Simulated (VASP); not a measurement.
Computed with LDA (Ceperley-Alder, Perdew-Zunger), VASP's LDA PAW potentials (set 64) (plane waves; VASP).

VASP input:

**POSCAR**
```
Be
1.0
  1.1148825281  -1.9310330222   0.0000000000
  1.1148825281   1.9310330222   0.0000000000
  0.0000000000   0.0000000000   3.5181974684
Be
2
direct
  0.3333330000   0.6666670000   0.2500000000
  0.6666670000   0.3333330000   0.7500000000
```

KPOINTS:
```
Automatic mesh
0
gamma
19 19 10
```

### INCAR
```
ALGO = Normal
EDIFF = 1E-6
EDIFFG = -0.02
ENCUT = 500
IBRION = 2
ISIF = 3
ISMEAR = 1
LASPH = .True.
LCHARG = .False.
LREAL = .False.
LWAVE = .False.
NELM = 100
NSW = 40
PREC = Accurate
PSTRESS = 50
SIGMA = 0.1
SYSTEM = Be
```

POTCAR, in this order: Be (LDA.64 set). Program: vasp_std.

The resulting files:

**OSZICAR**
```
       N       E                     dE             d eps       ncg     rms          rms(c)
DAV:   1    -0.395506728561E+01   -0.39551E+01   -0.18018E+03  2916   0.533E+02
DAV:   2    -0.846212478229E+01   -0.45071E+01   -0.43413E+01  4332   0.505E+01
DAV:   3    -0.848055207753E+01   -0.18427E-01   -0.18427E-01  3570   0.372E+00
DAV:   4    -0.848055684798E+01   -0.47704E-05   -0.47703E-05  4224   0.636E-02
DAV:   5    -0.848055684803E+01   -0.55365E-10   -0.68894E-09  3504   0.446E-04    0.127E+00
DAV:   6    -0.844181707097E+01    0.38740E-01   -0.27326E-03  3258   0.500E-01    0.766E-01
DAV:   7    -0.842402924725E+01    0.17788E-01   -0.45115E-03  3348   0.625E-01    0.199E-02
DAV:   8    -0.842402061680E+01    0.86305E-05   -0.10744E-05  4254   0.379E-02    0.530E-03
DAV:   9    -0.842401957322E+01    0.10436E-05   -0.55307E-07  2994   0.830E-03    0.478E-04
DAV:  10    -0.842401956443E+01    0.87909E-08   -0.46446E-09  1980   0.776E-04
   1 F= -.79512729E+01 E0= -.79512841E+01  d E =-.795127E+01
       N       E                     dE             d eps       ncg     rms          rms(c)
DAV:   1    -0.841685692527E+01    0.71626E-02   -0.29933E-02  3000   0.201E+00    0.724E-02
DAV:   2    -0.841667902287E+01    0.17790E-03   -0.39065E-05  4356   0.688E-02    0.453E-02
DAV:   3    -0.841657936767E+01    0.99655E-04   -0.16170E-05  3150   0.525E-02    0.227E-03
DAV:   4    -0.841657843371E+01    0.93395E-06   -0.15499E-07  2586   0.472E-03
   2 F= -.79599948E+01 E0= -.79600083E+01  d E =-.872189E-02
```

OUTCAR:
```
------------------------ aborting loop because EDIFF is reached ----------------------------------------
  FORCE on cell =-STRESS in cart. coord.  units (eV):
  Direction    XX          YY          ZZ          XY          YZ          ZX
  --------------------------------------------------------------------------------------
  Total        0.4171466      0.4171465      0.4765883      0.0000000     -0.0000000     -0.0000000
  in kB       45.6812895     45.6812819     52.1906977      0.0000000     -0.0000000     -0.0000000
  external PRESSURE =      -2.1489103 kB  Pullay stress =      50.0000000 kB
  volume of cell :       14.63
      direct lattice vectors                 reciprocal lattice vectors
     1.101850149 -1.908460282 -0.000000000     0.453782214 -0.261991305 -0.000000000
     1.101850149  1.908460282  0.000000000     0.453782214  0.261991305 -0.000000000
     0.000000000  0.000000000  3.478766165     0.000000000 -0.000000000  0.287458240
 POSITION                                       TOTAL-FORCE (eV/Angst)
 -----------------------------------------------------------------------------------
      1.10185      0.63615      0.86969        -0.000000     -0.000000      0.000000
      1.10185     -0.63615      2.60907         0.000000      0.000000      0.000000
 -----------------------------------------------------------------------------------
    total drift:                               -0.000000     -0.000002      0.000004
  FREE ENERGIE OF THE ION-ELECTRON SYSTEM (eV)
  ---------------------------------------------------
  free  energy   TOTEN  =        -8.4165784337 eV

  energy  without entropy=       -8.4166189963  energy(sigma->0) =       -8.41659195
  enthalpy is  TOTEN    =        -7.9599948256 eV   P V=        0.4565836081

 reached required accuracy - stopping structural energy minimisation
```
(Selected blocks of OUTCAR.)

### CONTCAR
```
Be
   1.00000000000000
     1.1018501490982615   -1.9084602815989162   -0.0000000000000000
     1.1018501490982615    1.9084602815989162    0.0000000000000000
     0.0000000000000000    0.0000000000000000    3.4787661653078521
  Be
     2
Direct
     0.3333330000000032    0.6666669999999968    0.2500000000000000
     0.6666669999999968    0.3333330000000032    0.7500000000000000
```

### OUTCAR
```
 val. band max:        7.3992758199   @ k =   0.3158   0.1053   0.0000

 cond. band min:       7.5230897556   @ k =   0.2632   0.2632   0.1000


 Fermi energy:         7.3994300446

 k-point     1 :       0.0000    0.0000    0.0000
  band No.  band energies     occupation
      1      -4.2067      2.00000
      2       2.6638      2.00000
      3       8.8778     -0.00000
      4      24.1935      0.00000
      5      24.1935      0.00000
      6      27.1730      0.00000

 k-point     2 :       0.0526    0.0000    0.0000
  band No.  band energies     occupation
      1      -4.1262      2.00000
      2       2.7739      2.00000
      3       8.8922     -0.00000
      4      23.5218      0.00000
      5      23.6620      0.00000
      6      27.1934      0.00000

 k-point     3 :       0.1053    0.0000    0.0000
  band No.  band energies     occupation
      1      -3.8848      2.00000
      2       3.1038      2.00000
      3       8.9305     -0.00000
      4      21.8458      0.00000
      5      22.5697      0.00000
      6      27.1871      0.00000

 k-point     4 :       0.1579   -0.0000    0.0000
  band No.  band energies     occupation
      1      -3.4818      2.00000
      2       3.6525      2.00000
      3       8.9729     -0.00000
      4      19.7344      0.00000
      5      21.3874      0.00000
      6      26.9838      0.00000

 k-point     5 :       0.2105    0.0000    0.0000
  band No.  band energies     occupation
      1      -2.9170      2.00000
      2       4.4182      2.00000
      3       8.9641     -0.00000
      4      17.6090      0.00000
      5      20.2805      0.00000
      6      25.7502      0.00000

 k-point     6 :       0.2632    0.0000    0.0000
  band No.  band energies     occupation
      1      -2.1910      2.00000
      2       5.3973      2.00000
      3       8.7744     -0.00000
      4      15.7944      0.00000
      5      19.3146      0.00000
      6      23.4851      0.00000
...
```

Energy and stress use the plane-wave basis of the starting cell.

The crystal is elemental Be in the hcp structure, a metal: the band edges printed above are only the mesh's levels next to the Fermi energy, not a gap. This run relaxes it towards an external pressure of 5 GPa and stops within its loose force threshold at 4.8 GPa on average (4.6 GPa in the plane, 5.2 GPa along c). Symmetry was kept, so distortions that lower it aren't found.
